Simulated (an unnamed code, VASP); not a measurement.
Mo2C in VASP and in the unnamed code

INCAR

```
SYSTEM = Mo2C
PREC     = Accurate       ! precision mode
ENCUT    = 520            ! plane-wave cutoff, eV
EDIFF    = 1E-7           ! SCF threshold, eV
ISMEAR   = 0              ! smearing method
SIGMA    = 0.1            ! smearing width, eV
LREAL    = .FALSE.        ! projectors in reciprocal space
LASPH    = .TRUE.         ! aspherical terms in the spheres
NELM     = 100            ! most SCF steps
ALGO     = Fast           ! electronic algorithm
ISIF     = 2              ! what is computed and relaxed
LWAVE    = .FALSE.        ! write WAVECAR
LCHARG   = .FALSE.        ! write CHGCAR
LDIPOL   = .TRUE.       
IDIPOL   = 3            
DIPOL    = 0.5 0.5 0.397
GGA      = PE             ! functional
IVDW     = 12             ! dispersion correction
NBANDS   = 41             ! bands
```

The input KPOINTS:

```
regular mesh
0
G
  12 12 1
  0 0 0
```

The input POSCAR:

```
Mo2C
1.0
    2.8837299939      0.0000000000      0.0000000000
   -1.4418649969      2.4973834324      0.0000000000
    0.0000000000      0.0000000000     22.5975465397
Mo C
4 2
Direct
    0.3333333333      0.6666666667      0.3119264854
    0.6666666667      0.3333333333      0.1991366626
    0.3333333333      1.1666666667      0.5950887861
    0.6666666667      0.8333333333      0.4822989633
    0.0000000000      0.0000000000      0.2555315740
    0.0000000000      0.5000000000      0.5386938747
```

Input for the unnamed code:

```yaml
crystal:
  lattice:
    - [2.8837299939, 0.0, 0.0]
    - [-1.4418649969, 2.4973834324, 0.0]
    - [0.0, 0.0, 22.5975465397]
  atoms:
    - { symbol: Mo, position: [0.3333333333, 0.6666666667, 0.3119264854] }
    - { symbol: Mo, position: [0.6666666667, 0.3333333333, 0.1991366626] }
    - { symbol: C, position: [0.0, 0.0, 0.255531574] }
    - { symbol: Mo, position: [0.3333333333, 1.1666666667, 0.5950887861] }
    - { symbol: Mo, position: [0.6666666667, 0.8333333333, 0.4822989633] }
    - { symbol: C, position: [0.0, 0.5, 0.5386938747] }
basis:
  ecutwfc: 420
kpoints:
  mp_grid: { grid: [12, 12, 1] }
hamiltonian:
  xc: pbe
  dispersion: d3bj
scf:
  occupations: { method: gaussian, width: 0.1 }
output:
  forces: true
  eigenvalues: true
efield:
  axis: 3
  dipole_correction: true
  ramp_width: 0.04
```

Alike in both runs: task single point; functional PBE; dispersion D3(BJ); k mesh 12 × 12 × 1; occupations gaussian, width 0.1 eV; no spin polarisation.

|  | VASP | unnamed code |
| --- | --- | --- |
| version | VASP 6.6.1 | unnamed code |
| potentials or method | VASP PAW PBE potentials, release 64 (Mo_sv, C) | scalar-relativistic, plane waves, PAW |
| plane-wave cutoff (eV) | 520 | 420 |
| valence electrons in the cell | 64 | 64 |

The unnamed code gave:

* gap on the k mesh at the Fermi level (eV): none
* rms of the force components (eV/Å): 0.277
* work function, face that differs most (eV): 4.92

Problem. Which values does VASP return?

Solution. gap on the k mesh at the Fermi level (eV): none; rms of the force components (eV/Å): 0.285; work function, face that differs most (eV): 4.76.

A gap of «none» marks a metal or a gap that the smearing closes. The functional is the same, so the differences come from potentials, cutoffs and numerics.

Time and hardware:

- unnamed code: 22 s of wall time on 1 thread of an Arm Neoverse V2, started by `dft run input.yaml --threads 1 --pin off --max-ram 3072MiB --backend cpu --events-out ev --progress --plain --runs-dir out`.

Each run was timed once on a host shared with other jobs, which can slow it. A run may also have computed things that aren't shown. The unnamed code was a development build. These times show the scale of the cost.
